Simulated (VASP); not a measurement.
These are PBE GGA, VASP's PBE PAW potentials (set 64) (plane waves; VASP 6.6.1) values and carry that method's errors.

A VASP calculation is set up with these files.

### INCAR
```
! general
SYSTEM=B31CN32
PREC  =Normal
ENCUT =400
LREAL =Auto
LASPH =.TRUE.
ISYM  =0
NELECT=256.0

! electronic loop
EDIFF =1E-5
NELM  =100
NELMIN=4
ALGO  =Fast

! smearing
ISMEAR=0
SIGMA =0.05

! functional
GGA   =PE

! ions
IBRION=2
NSW   =60
ISIF  =2
EDIFFG=-0.03

! output
LWAVE =.TRUE.
LCHARG=.FALSE.
```

File POSCAR:
```
B31CN32
1.0
  7.2488848260   0.0000000000   0.0000000000
  0.0000000000   7.2488848260   0.0000000000
  0.0000000000   0.0000000000   7.2488848260
B N C
31 32 1
Cart
  3.6244424130   0.0000000000   0.0000000000
  5.4366636195   1.8122212065   0.0000000000
  5.4366636195   0.0000000000   1.8122212065
  0.0000000000   0.0000000000   0.0000000000
  1.8122212065   1.8122212065   0.0000000000
  3.6244424130   3.6244424130   0.0000000000
  5.4366636195   5.4366636195   0.0000000000
  1.8122212065   0.0000000000   1.8122212065
  3.5751572451   1.8517711221   1.7976002058
  5.4313936802   3.6653913634   1.8264870118
  3.6244424130   0.0000000000   3.6244424130
  5.4393602047   1.7866471408   3.5771651862
  5.4366636195   0.0000000000   5.4366636195
  0.0000000000   3.6244424130   0.0000000000
  1.8122212065   5.4366636195   0.0000000000
  0.0000000000   1.8122212065   1.8122212065
  1.7647917531   3.6710672402   1.8571280480
  3.6549819648   5.4253263636   1.8334096968
  0.0000000000   0.0000000000   3.6244424130
  1.8089229639   1.7751069162   3.6286757617
  5.4533867968   5.4025503675   3.6509153404
  1.8122212065   0.0000000000   5.4366636195
  3.6380920631   1.7864514209   5.4644993372
  5.4835566554   3.6517272155   5.4202956376
  0.0000000000   5.4366636195   1.8122212065
  0.0000000000   3.6244424130   3.6244424130
  1.8558449954   5.3986069742   3.6237247734
  0.0000000000   1.8122212065   5.4366636195
  1.7938307857   3.6376643789   5.4079725334
  3.6143519653   5.4609691303   5.4210350238
  0.0000000000   5.4366636195   5.4366636195
  4.5305530162   0.9061106033   0.9061106033
  6.3427742228   2.7183318097   0.9061106033
  6.3427742228   0.9061106033   2.7183318097
  0.9061106033   0.9061106033   0.9061106033
  2.7392303447   2.7637895665   0.9163315309
  4.5102633876   4.5350255782   0.9525397106
  6.3427742228   6.3427742228   0.9061106033
  2.6987815674   0.8699024235   2.7659642319
  4.5733649300   2.7083573442   2.7151712960
  6.3166854863   4.5482330463   2.7112351515
  4.5628250515   0.9199414755   4.5803963483
  6.3618895320   2.6979189501   4.5576203522
  6.3427742228   0.9061106033   6.3427742228
  0.9061106033   4.5305530162   0.9061106033
  2.7183318097   6.3427742228   0.9061106033
  0.8792969783   2.7477985266   2.7013476726
  2.7561057486   4.5507629071   2.6857118280
  4.5094442636   6.3022819521   2.7350912315
  0.9061106033   0.9061106033   4.5305530162
  2.6863787254   2.7093359437   4.5458626610
  4.4852329883   4.5263196675   4.4918657179
  6.3427742228   6.3427742228   4.5305530162
  2.7183318097   0.9061106033   6.3427742228
  4.4875236359   2.7450946925   6.3363082175
  6.3427742228   4.5305530162   6.3427742228
  0.9061106033   6.3427742228   2.7183318097
  0.9470740514   4.4851677484   4.5368522972
  2.7413325213   6.3819254497   4.4812243550
  0.9061106033   2.7183318097   6.3427742228
  2.7199700577   4.5425426718   6.3147862784
  4.5305530162   6.3427742228   6.3427742228
  0.9061106033   6.3427742228   6.3427742228
  3.5828483119   3.6332208125   3.6472039114
```

### KPOINTS
```
Automatic mesh
0
Gamma
1 1 1
0 0 0
```

POTCAR, in this order: B N C (PBE.64 set). Program: vasp_gam.

Output of the run:

File OSZICAR:
```
...
RMM:   2    -0.561489864251E+03   -0.15473E+01   -0.23750E+01   322   0.136E+01    0.359E+00
RMM:   3    -0.561483526567E+03    0.63377E-02   -0.27838E+00   324   0.465E+00    0.305E+00
RMM:   4    -0.561452030776E+03    0.31496E-01   -0.50983E-01   323   0.178E+00    0.123E+00
RMM:   5    -0.561454766109E+03   -0.27353E-02   -0.82801E-02   323   0.750E-01    0.391E-01
RMM:   6    -0.561456093937E+03   -0.13278E-02   -0.22288E-02   325   0.341E-01    0.841E-02
RMM:   7    -0.561456447542E+03   -0.35360E-03   -0.46005E-03   341   0.142E-01    0.752E-02
RMM:   8    -0.561456449491E+03   -0.19494E-05   -0.83776E-04   322   0.640E-02    0.257E-02
RMM:   9    -0.561456451571E+03   -0.20802E-05   -0.19314E-04   320   0.306E-02    0.153E-02
RMM:  10    -0.561456452005E+03   -0.43409E-06   -0.45508E-05   231   0.149E-02
   2 F= -.56145645E+03 E0= -.56145645E+03  d E =0.575494E+00
       N       E                     dE             d eps       ncg     rms          rms(c)
DAV:   1    -0.563246770593E+03   -0.17903E+01   -0.27158E+02   330   0.466E+01    0.469E+00
RMM:   2    -0.563560710976E+03   -0.31394E+00   -0.58758E+00   322   0.667E+00    0.188E+00
RMM:   3    -0.563560589943E+03    0.12103E-03   -0.76414E-01   323   0.236E+00    0.147E+00
RMM:   4    -0.563553847822E+03    0.67421E-02   -0.11905E-01   324   0.872E-01    0.588E-01
RMM:   5    -0.563554314288E+03   -0.46647E-03   -0.21339E-02   324   0.381E-01    0.138E-01
RMM:   6    -0.563554622684E+03   -0.30840E-03   -0.53880E-03   325   0.168E-01    0.475E-02
RMM:   7    -0.563554696953E+03   -0.74269E-04   -0.10615E-03   336   0.705E-02    0.459E-02
RMM:   8    -0.563554697753E+03   -0.79985E-06   -0.38144E-04   322   0.409E-02    0.246E-02
RMM:   9    -0.563554686728E+03    0.11024E-04   -0.65891E-05   270   0.188E-02    0.837E-03
RMM:  10    -0.563554688018E+03   -0.12894E-05   -0.23746E-05   209   0.977E-03
   3 F= -.56355469E+03 E0= -.56355469E+03  d E =-.152274E+01
       N       E                     dE             d eps       ncg     rms          rms(c)
DAV:   1    -0.563550462945E+03    0.42238E-02   -0.59891E+01   348   0.222E+01    0.183E+00
RMM:   2    -0.563610436569E+03   -0.59974E-01   -0.11763E+00   322   0.302E+00    0.887E-01
RMM:   3    -0.563605726781E+03    0.47098E-02   -0.16942E-01   322   0.109E+00    0.510E-01
RMM:   4    -0.563605904042E+03   -0.17726E-03   -0.35138E-02   325   0.425E-01    0.214E-01
RMM:   5    -0.563606116186E+03   -0.21214E-03   -0.39367E-03   322   0.168E-01    0.747E-02
RMM:   6    -0.563606209815E+03   -0.93629E-04   -0.11235E-03   328   0.727E-02    0.211E-02
RMM:   7    -0.563606224366E+03   -0.14551E-04   -0.20959E-04   318   0.297E-02    0.125E-02
RMM:   8    -0.563606226022E+03   -0.16554E-05   -0.42781E-05   229   0.126E-02
   4 F= -.56360623E+03 E0= -.56360623E+03  d E =-.515380E-01
       N       E                     dE             d eps       ncg     rms          rms(c)
DAV:   1    -0.563691587855E+03   -0.85363E-01   -0.11860E+01   348   0.986E+00    0.755E-01
RMM:   2    -0.563703222048E+03   -0.11634E-01   -0.23118E-01   322   0.134E+00    0.395E-01
RMM:   3    -0.563702178888E+03    0.10432E-02   -0.33707E-02   322   0.486E-01    0.217E-01
RMM:   4    -0.563702266539E+03   -0.87651E-04   -0.69141E-03   325   0.188E-01    0.930E-02
RMM:   5    -0.563702305835E+03   -0.39296E-04   -0.73671E-04   322   0.736E-02    0.338E-02
RMM:   6    -0.563702324700E+03   -0.18865E-04   -0.20946E-04   319   0.317E-02    0.102E-02
RMM:   7    -0.563702327272E+03   -0.25717E-05   -0.41680E-05   236   0.135E-02
   5 F= -.56370233E+03 E0= -.56370233E+03  d E =-.147639E+00
       N       E                     dE             d eps       ncg     rms          rms(c)
DAV:   1    -0.563723197902E+03   -0.20873E-01   -0.73610E+00   340   0.780E+00    0.577E-01
RMM:   2    -0.563730217983E+03   -0.70201E-02   -0.12369E-01   322   0.985E-01    0.293E-01
RMM:   3    -0.563730180058E+03    0.37925E-04   -0.18796E-02   324   0.356E-01    0.164E-01
RMM:   4    -0.563730235089E+03   -0.55031E-04   -0.36577E-03   323   0.139E-01    0.631E-02
RMM:   5    -0.563730277958E+03   -0.42869E-04   -0.56011E-04   327   0.564E-02    0.218E-02
RMM:   6    -0.563730289649E+03   -0.11691E-04   -0.14670E-04   296   0.237E-02    0.656E-03
RMM:   7    -0.563730290928E+03   -0.12793E-05   -0.17633E-05   212   0.874E-03
   6 F= -.56373029E+03 E0= -.56373029E+03  d E =-.279637E-01
       N       E                     dE             d eps       ncg     rms          rms(c)
DAV:   1    -0.563732677918E+03   -0.23883E-02   -0.39176E-01   372   0.180E+00    0.132E-01
RMM:   2    -0.563733054122E+03   -0.37620E-03   -0.65733E-03   322   0.227E-01    0.676E-02
RMM:   3    -0.563733052836E+03    0.12860E-05   -0.99350E-04   324   0.818E-02    0.379E-02
RMM:   4    -0.563733055867E+03   -0.30308E-05   -0.19589E-04   324   0.319E-02    0.145E-02
RMM:   5    -0.563733058018E+03   -0.21505E-05   -0.27412E-05   226   0.127E-02
   7 F= -.56373306E+03 E0= -.56373306E+03  d E =-.307307E-01
       N       E                     dE             d eps       ncg     rms          rms(c)
DAV:   1    -0.563737514553E+03   -0.44587E-02   -0.19015E+00   340   0.396E+00    0.279E-01
RMM:   2    -0.563739134070E+03   -0.16195E-02   -0.30641E-02   322   0.487E-01    0.145E-01
RMM:   3    -0.563739124562E+03    0.95074E-05   -0.50718E-03   325   0.180E-01    0.789E-02
RMM:   4    -0.563739149511E+03   -0.24949E-04   -0.88741E-04   327   0.685E-02    0.333E-02
RMM:   5    -0.563739159497E+03   -0.99858E-05   -0.14334E-04   315   0.282E-02    0.933E-03
RMM:   6    -0.563739162031E+03   -0.25342E-05   -0.30383E-05   226   0.110E-02
   8 F= -.56373916E+03 E0= -.56373916E+03  d E =-.610401E-02
       N       E                     dE             d eps       ncg     rms          rms(c)
DAV:   1    -0.563739655989E+03   -0.49649E-03   -0.98149E-02   356   0.900E-01    0.634E-02
RMM:   2    -0.563739736337E+03   -0.80347E-04   -0.15673E-03   322   0.110E-01    0.329E-02
RMM:   3    -0.563739734885E+03    0.14515E-05   -0.26006E-04   325   0.409E-02    0.179E-02
RMM:   4    -0.563739735881E+03   -0.99557E-06   -0.44940E-05   243   0.155E-02
   9 F= -.56373974E+03 E0= -.56373974E+03  d E =-.667786E-02
       N       E                     dE             d eps       ncg     rms          rms(c)
DAV:   1    -0.563741424350E+03   -0.16895E-02   -0.41775E-01   348   0.185E+00    0.118E-01
RMM:   2    -0.563741809133E+03   -0.38478E-03   -0.58640E-03   322   0.214E-01    0.636E-02
RMM:   3    -0.563741832026E+03   -0.22893E-04   -0.96331E-04   325   0.779E-02    0.333E-02
RMM:   4    -0.563741839690E+03   -0.76636E-05   -0.18437E-04   328   0.299E-02    0.121E-02
RMM:   5    -0.563741842147E+03   -0.24567E-05   -0.30000E-05   221   0.117E-02
  10 F= -.56374184E+03 E0= -.56374184E+03  d E =-.210627E-02
       N       E                     dE             d eps       ncg     rms          rms(c)
DAV:   1    -0.563741845485E+03   -0.57950E-05   -0.42370E-04   372   0.584E-02    0.436E-03
RMM:   2    -0.563741846112E+03   -0.62690E-06   -0.83808E-06   189   0.800E-03    0.220E-03
RMM:   3    -0.563741846179E+03   -0.66802E-07   -0.10787E-06   141   0.285E-03    0.119E-03
RMM:   4    -0.563741846184E+03   -0.55479E-08   -0.20571E-07    85   0.166E-03
  11 F= -.56374185E+03 E0= -.56374185E+03  d E =-.211030E-02
       N       E                     dE             d eps       ncg     rms          rms(c)
DAV:   1    -0.563742194694E+03   -0.34852E-03   -0.11416E-01   340   0.968E-01    0.681E-02
RMM:   2    -0.563742302505E+03   -0.10781E-03   -0.18152E-03   322   0.119E-01    0.353E-02
RMM:   3    -0.563742305266E+03   -0.27618E-05   -0.29748E-04   325   0.435E-02    0.192E-02
RMM:   4    -0.563742306846E+03   -0.15792E-05   -0.52940E-05   252   0.168E-02
  12 F= -.56374231E+03 E0= -.56374231E+03  d E =-.460661E-03
```

File OUTCAR:
```
------------------------ aborting loop because EDIFF is reached ----------------------------------------
  FORCE on cell =-STRESS in cart. coord.  units (eV):
  Direction    XX          YY          ZZ          XY          YZ          ZX
  --------------------------------------------------------------------------------------
  Total      -26.7930094    -26.7988513    -26.8007115      0.0177529     -0.0210483      0.0163648
  in kB     -112.6985895   -112.7231622   -112.7309867      0.0746736     -0.0885346      0.0688347
  external PRESSURE =    -112.7175794 kB  Pullay stress =       0.0000000 kB
  volume of cell :      380.90
      direct lattice vectors                 reciprocal lattice vectors
     7.248884826  0.000000000  0.000000000     0.137952254  0.000000000  0.000000000
     0.000000000  7.248884826  0.000000000     0.000000000  0.137952254  0.000000000
     0.000000000  0.000000000  7.248884826     0.000000000  0.000000000  0.137952254
 POSITION                                       TOTAL-FORCE (eV/Angst)
 -----------------------------------------------------------------------------------
      3.62377      0.00163      0.00119         0.006332     -0.008207      0.000742
      5.43766      1.81172      0.00459        -0.005478      0.001589     -0.000060
      5.43773      0.00460      1.81197        -0.003659     -0.002053     -0.005237
      7.24853      0.00203      0.00117        -0.008162     -0.023403     -0.002418
      1.80977      1.81186      7.24652         0.007438      0.003775      0.001610
      3.62371      3.62603      0.00137         0.007242     -0.008453     -0.004754
      5.43783      5.43966      7.24700        -0.003381      0.005760     -0.005320
      1.80984      7.24702      1.81177         0.005112     -0.012280      0.001408
      3.60335      1.80846      1.80855         0.007941      0.002593     -0.003451
      5.44106      3.64575      1.80832        -0.007995     -0.002000      0.003408
      3.62399      0.00123      3.62581         0.001215     -0.007107     -0.000959
      5.44115      1.80810      3.64598        -0.007471      0.003054     -0.003279
      5.43815      7.24661      5.43950        -0.009449     -0.002774      0.000572
      7.24788      3.62520      0.00120         0.004927      0.008296     -0.000522
      1.81011      5.43947      0.00432         0.001032      0.001301     -0.000835
      7.24493      1.81160      1.81184        -0.003919      0.001413      0.002080
      1.80643      3.60531      1.80837         0.004835      0.003754     -0.001854
      3.64424      5.44285      1.80836        -0.002751      0.001436      0.002661
      7.24852      0.00107      3.62581        -0.003539     -0.009576     -0.003252
      1.80657      1.80845      3.60537         0.005401     -0.003253      0.006370
      5.44087      5.44241      3.60503         0.003867      0.007513      0.010458
      1.81022      0.00438      5.43928         0.006281     -0.006128      0.000093
      3.64417      1.80830      5.44287         0.004382      0.004260      0.001715
      5.44105      3.60532      5.44273        -0.004334     -0.004349      0.003467
      0.00258      5.43923      1.81132         0.000737      0.014269      0.008393
      7.24817      3.62538      3.62539         0.000388      0.003232      0.008753
      1.80700      5.44236      3.64556        -0.002529      0.009276      0.007151
      0.00269      1.81146      5.43957        -0.002968      0.003405     -0.004808
      1.80675      3.64584      5.44286         0.000913     -0.004846     -0.000430
      3.60367      5.44262      5.44297         0.007807      0.009432     -0.003143
      7.24531      5.43910      5.43953         0.000776      0.004912     -0.003345
      4.52855      0.91483      0.91467         0.001355     -0.004383      0.002722
      6.33469      2.72061      0.91486         0.003953     -0.002822     -0.007495
      6.33479      0.91420      2.72097         0.008677      0.007690     -0.002389
      0.90517      0.90723      0.90684         0.001539     -0.002949      0.002554
      2.71672      2.71879      0.90633        -0.010351     -0.007047      0.009310
      4.53087      4.53294      0.90664         0.008540     -0.002601     -0.000295
      6.34226      6.34473      0.90705         0.016614     -0.003931     -0.008313
      2.71679      0.90637      2.71874        -0.006781      0.011333     -0.008548
      4.49542      2.75374      2.75378         0.006473     -0.004034      0.001563
      6.34285      4.53265      2.71815        -0.002449     -0.004570      0.004753
      4.53101      0.90635      4.53293         0.007005      0.004319     -0.003429
      6.34275      2.71813      4.53284         0.004355      0.005423     -0.006248
      6.34232      0.90698      6.34414         0.011838     -0.000351      0.008944
      0.91251      4.53035      0.91438         0.004299      0.000835     -0.002553
      2.71920      6.33670      0.91455        -0.008267      0.004911     -0.000311
      0.90470      2.71842      2.71847         0.003557     -0.004622     -0.001694
      2.75206      4.49734      2.75369        -0.004550      0.000873      0.001484
      4.53119      6.34457      2.71831        -0.006174     -0.000297      0.006504
      0.91298      0.91425      4.53044        -0.005905      0.006997      0.001751
      2.75217      2.75353      4.49781        -0.009659      0.002755     -0.008527
      4.49562      4.49723      4.49762         0.002183      0.003837     -0.005828
      6.33513      6.33636      4.53034        -0.001119     -0.001590      0.004778
      2.71934      0.91475      6.33658        -0.015098     -0.004299      0.003077
      4.53104      2.71837      6.34484        -0.001538      0.007131     -0.004517
      6.33493      4.53030      6.33684        -0.000391      0.003602     -0.003056
      0.91293      6.33640      2.72085        -0.003690      0.003026     -0.009615
      0.90508      4.53245      4.53281        -0.001847      0.000567     -0.005945
      2.71700      6.34457      4.53279        -0.003375     -0.006519     -0.003480
      0.91244      2.72066      6.33642         0.006375     -0.000071      0.008407
      2.71696      4.53289      6.34472        -0.010414     -0.003983     -0.002851
      4.52891      6.33697      6.33672        -0.002713     -0.007899      0.001420
      0.90558      6.34438      6.34412        -0.011143      0.002614      0.007321
      3.62354      3.62555      3.62577         0.007707      0.001210      0.005291
 -----------------------------------------------------------------------------------
    total drift:                                0.014980     -0.002943     -0.005388
  FREE ENERGIE OF THE ION-ELECTRON SYSTEM (eV)
  ---------------------------------------------------
  free  energy   TOTEN  =      -563.7423068457 eV

  energy  without entropy=     -563.7423068457  energy(sigma->0) =     -563.74230685

 reached required accuracy - stopping structural energy minimisation
```
(Selected blocks of OUTCAR.)

**CONTCAR**
```
B31CN32
   1.00000000000000
     7.2488848260000003    0.0000000000000000    0.0000000000000000
     0.0000000000000000    7.2488848260000003    0.0000000000000000
     0.0000000000000000    0.0000000000000000    7.2488848260000003
  B               N               C
    31    32     1
Direct
     0.4999073225666179    0.0002243277355303    0.0001646784830988
     0.7501371077509654    0.2499302590356743    0.0006326561681478
     0.7501476517593693    0.0006341971536534    0.2499647492536177
     0.9999511841818227    0.0002797318073282    0.0001611745951912
     0.2496624977744185    0.2499503158095928    0.9996739513441160
     0.4998987187440478    0.5002191755870986    0.0001892921809997
     0.7501605759022479    0.7504138752835195    0.9997393735107198
     0.2496711568879879    0.9997425131738875    0.2499382120431644
     0.4970905231799423    0.2494806515643967    0.2494937566733615
     0.7506063638195902    0.5029399967992144    0.2494624329729488
     0.4999374521095121    0.0001694484827883    0.5001880414603220
     0.7506185118117737    0.2494308219256346    0.5029718083105169
     0.7502045602549825    0.9996863156572862    0.7503914115092427
     0.9998616630982695    0.5001046478583306    0.0001649722866507
     0.2497091555177111    0.7503867495257992    0.0005959971573942
     0.9994538476341227    0.2499140912369376    0.2499470931317210
     0.2492014972650657    0.4973609081855977    0.2494683500978039
     0.5027307329904569    0.7508540646408058    0.2494680085443843
     0.9999494532569736    0.0001476437078949    0.5001882190479017
     0.2492204401103552    0.2494794997995013    0.4973690966880004
     0.7505797777823883    0.7507924443307844    0.4973221644343591
     0.2497240225616640    0.0006041594034356    0.7503603592067022
     0.5027218076271970    0.2494595383227998    0.7508559331905408
     0.7506044910971137    0.4973620954862497    0.7508373571753815
     0.0003555208980195    0.7503535088282401    0.2498752611605652
     0.9999019459096032    0.5001296980358464    0.5001302289018422
     0.2492793376960407    0.7507852578194710    0.5029138762713973
     0.0003708541444193    0.2498947960229117    0.7504016123475821
     0.2492452612607139    0.5029517773684516    0.7508547005293883
     0.4971350197901586    0.7508212377581723    0.7508696523540092
     0.9995065122433666    0.7503360440354280    0.7503951953328919
     0.6247234516111296    0.1262033726345978    0.1261810691423725
     0.8738847175546999    0.3753147033074827    0.1262066837849612
     0.8738990612044703    0.1261152809154260    0.3753639880237967
     0.1248698057867599    0.1251538785261678    0.1251009093943123
     0.3747772626876110    0.3750625280115294    0.1250307389175419
     0.6250441324701826    0.6253291159012134    0.1250735357767092
     0.8749294143060614    0.8752701823784986    0.1251299885962043
     0.3747866875700215    0.1250362854500482    0.3750557437559861
     0.6201530333570453    0.3798851404374920    0.3798900713401198
     0.8750108764767468    0.6252899470099942    0.3749749610943438
     0.6250630565413258    0.1250325610097736    0.6253285740737115
     0.8749959765318888    0.3749718174707896    0.6253158908717991
     0.8749380129794220    0.1251192777885630    0.8751881689648044
     0.1258823291497594    0.6249724610593925    0.1261409023448249
     0.3751194747761422    0.8741614577594099    0.1261636701134554
     0.1248051711731647    0.3750125313742907    0.3750184339640908
     0.3796522675702490    0.6204179321205152    0.3798778907938041
     0.6250877221853394    0.8752476324405674    0.3749973100073489
     0.1259478560637286    0.1261225522875506    0.6249844737044679
     0.3796682962981057    0.3798562674348960    0.6204835102263400
     0.6201807586923889    0.6204029168529794    0.6204568182264707
     0.8739448934966932    0.8741150677409399    0.6249712527346368
     0.3751390098342731    0.1261923473965240    0.8741448554041178
     0.6250671667372232    0.3750049877733765    0.8752852345072828
     0.8739172954508447    0.6249649495367993    0.8741813770240003
     0.1259413640586766    0.8741210596983530    0.3753472006527734
     0.1248576862233221    0.6252623203416751    0.6253109223171932
     0.3748165026710765    0.8752478614670185    0.6253080416827560
     0.1258735228699354    0.3753206203674987    0.8741230939511966
     0.3748103690227787    0.6253228644940992    0.8752689337677390
     0.6247740315916328    0.8741987454149721    0.8741653099758648
     0.1249264015428027    0.8752214267405539    0.8751850053089826
     0.4998754238875739    0.5001521144747306    0.5001838231920416
```

At this cut-off the stress carries a Pulay error, which pulls relaxed volumes low. The cell is charged, with a uniform compensating background. The supercell is sampled at Γ alone, which is coarse: total energies, pressure and levels can be off, energies of defects by several tenths of an eV.

The cell is a supercell with a defect, built from BN (zinc blende): C_B, charge +1. The run is not spin-polarised, so no state with unpaired spins was tried.
